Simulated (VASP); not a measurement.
Output of a VASP run:

**OSZICAR**
```
       N       E                     dE             d eps       ncg     rms          rms(c)
DAV:   1     0.932781964690E+02    0.93278E+02   -0.98493E+03   600   0.123E+03
DAV:   2    -0.166303897005E+01   -0.94941E+02   -0.92399E+02   662   0.242E+02
DAV:   3    -0.578191587143E+01   -0.41189E+01   -0.41087E+01   626   0.436E+01
DAV:   4    -0.580723980617E+01   -0.25324E-01   -0.25320E-01   662   0.409E+00
DAV:   5    -0.580743625251E+01   -0.19645E-03   -0.19645E-03   638   0.373E-01    0.277E+00
DAV:   6    -0.556043950669E+01    0.24700E+00   -0.43036E-01   628   0.364E+00    0.163E+00
DAV:   7    -0.553483905677E+01    0.25600E-01   -0.14027E-01   572   0.183E+00    0.867E-01
DAV:   8    -0.553559408725E+01   -0.75503E-03   -0.16944E-02   608   0.966E-01    0.136E-01
DAV:   9    -0.553540613081E+01    0.18796E-03   -0.12961E-03   664   0.217E-01    0.730E-02
DAV:  10    -0.553554033431E+01   -0.13420E-03   -0.32030E-04   578   0.105E-01    0.194E-02
DAV:  11    -0.553553806910E+01    0.22652E-05   -0.40713E-05   614   0.478E-02    0.577E-03
DAV:  12    -0.553553862491E+01   -0.55582E-06   -0.35183E-06   590   0.117E-02
   1 F= -.55355386E+01 E0= -.55355386E+01  d E =-.553554E+01
       N       E                     dE             d eps       ncg     rms          rms(c)
DAV:   1    -0.569655523376E+01   -0.16102E+00   -0.29934E+00   560   0.146E+01    0.229E+00
DAV:   2    -0.556444004659E+01    0.13212E+00   -0.25443E-01   560   0.392E+00    0.735E-01
DAV:   3    -0.554387665696E+01    0.20563E-01   -0.73754E-02   560   0.216E+00    0.561E-01
DAV:   4    -0.554336625097E+01    0.51041E-03   -0.15798E-03   566   0.304E-01    0.691E-02
DAV:   5    -0.554331292441E+01    0.53327E-04   -0.48887E-04   596   0.171E-01    0.231E-02
DAV:   6    -0.554330584422E+01    0.70802E-05   -0.27597E-05   566   0.440E-02    0.873E-03
DAV:   7    -0.554330582920E+01    0.15029E-07   -0.12859E-06   388   0.966E-03
   2 F= -.55433058E+01 E0= -.55433058E+01  d E =-.776720E-02
       N       E                     dE             d eps       ncg     rms          rms(c)
DAV:   1    -0.558143519548E+01   -0.38129E-01   -0.71993E-01   560   0.711E+00    0.111E+00
DAV:   2    -0.554943885887E+01    0.31996E-01   -0.62927E-02   560   0.194E+00    0.357E-01
DAV:   3    -0.554456605719E+01    0.48728E-02   -0.17758E-02   560   0.105E+00    0.265E-01
DAV:   4    -0.554443704740E+01    0.12901E-03   -0.40301E-04   566   0.150E-01    0.277E-02
DAV:   5    -0.554442473940E+01    0.12308E-04   -0.11452E-04   584   0.815E-02    0.118E-02
DAV:   6    -0.554442351709E+01    0.12223E-05   -0.64255E-06   572   0.209E-02    0.473E-03
DAV:   7    -0.554442352188E+01   -0.47899E-08   -0.34642E-07   280   0.472E-03
   3 F= -.55444235E+01 E0= -.55444235E+01  d E =-.888490E-02
```

### OUTCAR
```
------------------------ aborting loop because EDIFF is reached ----------------------------------------
  FORCE on cell =-STRESS in cart. coord.  units (eV):
  Direction    XX          YY          ZZ          XY          YZ          ZX
  --------------------------------------------------------------------------------------
  Total        0.0142291      0.0142291      0.0142291     -0.0000000     -0.0000000      0.0000000
  in kB        0.3437751      0.3437751      0.3437751     -0.0000000     -0.0000000      0.0000000
  external PRESSURE =       0.3437751 kB  Pullay stress =       0.0000000 kB
  volume of cell :       66.32
      direct lattice vectors                 reciprocal lattice vectors
     4.047667274 -0.000000000  0.000000000     0.247055880 -0.000000000 -0.000000000
     0.000000000  4.047667274 -0.000000000     0.000000000  0.247055880 -0.000000000
     0.000000000  0.000000000  4.047667274    -0.000000000  0.000000000  0.247055880
  FREE ENERGIE OF THE ION-ELECTRON SYSTEM (eV)
  ---------------------------------------------------
  free  energy   TOTEN  =        -5.5444235219 eV

  energy  without entropy=       -5.5444235219  energy(sigma->0) =       -5.54442352

 reached required accuracy - stopping structural energy minimisation
```
(Selected blocks of OUTCAR.)

**POSCAR**
```
TlBr
1
    3.9900000000     0.0000000000     0.0000000000
    0.0000000000     3.9900000000     0.0000000000
    0.0000000000     0.0000000000     3.9900000000
Tl Br
1 1
Direct
  0.0000000000   0.0000000000   0.0000000000
  0.5000000000   0.5000000000   0.5000000000
```

Write an INCAR and KPOINTS that could have produced this output.

Several could match; the one computed here: the input of the run itself, PBE GGA, plane waves, VASP's PBE PAW potentials (set 64).

KPOINTS:
```
Automatic mesh
0
Gamma
6 6 6
0 0 0
```

**INCAR**
```
ALGO = Normal
EDIFF = 1E-6
EDIFFG = -0.01
ENCUT = 520
GGA = PE
IBRION = 2
ISIF = 3
ISMEAR = 0
LASPH = .TRUE.
LCHARG = .FALSE.
LMAXMIX = 4
LREAL = .FALSE.
LWAVE = .FALSE.
NELM = 100
NSW = 60
PREC = Accurate
SIGMA = 0.05
SYSTEM = TlBr
```

POTCAR, in this order: Tl_d Br (PBE.64 set). Program: vasp_std.

Energy and stress use the plane-wave basis of the starting cell.

The compound is TlBr in the CsCl type structure. This run relaxes it. Symmetry was kept, so distortions that lower it aren't found.
